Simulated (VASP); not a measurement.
Data:

```
CELL_PARAMETERS angstrom
      0.00000     2.20530     2.20530
      2.20530     0.00000     2.20530
      2.20530     2.20530     0.00000
ATOMIC_POSITIONS crystal
  Nb 0.00000 0.00000 0.00000
  N  0.50000 0.50000 0.50000
```

These are r2SCAN meta-GGA, VASP's PBE PAW potentials (set 64) (plane waves; VASP 6.6.1) values and carry that method's errors. Run with 520 eV cut-off, 16×16×16 Γ-centred mesh, tetrahedra with Blöchl corrections, potentials Nb_sv N.

Question: Give the energies of bands 6 to 12 at the high-symmetry points, in eV from the Fermi level.

Answer: 
```tsv
band	Γ	X	U	L	W
6	-3.61	-6.07	-7.09	-9.45	-6.99
7	-3.61	-5.07	-6.29	-7.37	-6.30
8	-3.61	-4.29	-5.93	-7.37	-6.30
9	-2.03	-4.29	-1.94	1.48	-0.11
10	-2.03	1.69	1.98	1.48	-0.11
11	-2.03	2.76	2.19	2.04	2.77
12	-0.06	2.76	4.17	4.89	3.52
```

It has no gap at this level: it comes out as a metal or semimetal.

The compound is NbN in the rock salt structure, the cubic δ form, which competes with hexagonal ones. It was relaxed first. VASP warned that the highest band is occupied, so more bands are needed.
